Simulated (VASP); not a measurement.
Input:

```
SnSrO3
1.0
    4.11486     0.00000     0.00000
    0.00000     4.11486     0.00000
    0.00000     0.00000     4.11486
Sr Sn O
1 1 3
Direct
  0.50000   0.50000   0.50000
  0.00000   0.00000   0.00000
  0.50000   0.00000   0.00000
  0.00000   0.50000   0.00000
  0.00000   0.00000   0.50000
```

The numbers are results of LDA (Ceperley-Alder, Perdew-Zunger), VASP's LDA PAW potentials (set 64) (plane waves; VASP 6.6.1), not measurements. Numerical set-up: 400 eV cut-off, 8×8×8 Γ-centred mesh, Fermi-Dirac smearing of 0.020 eV, potentials Sr_sv Sn_d O.

At this cut-off the stress carries a Pulay error, which pulls relaxed volumes low.

Question: Give the stress tensor in GPa (positive for a compressed cell).

Answer: 
```
-13.80    0.00    0.00
  0.00  -13.80    0.00
  0.00    0.00  -13.80
```
The pressure is its mean diagonal, -13.80 GPa.

The structure comes from a computed database's SrSnO3 entry (Pm-3m); how it stands against other phases isn't given here. The cell was not relaxed at this level.
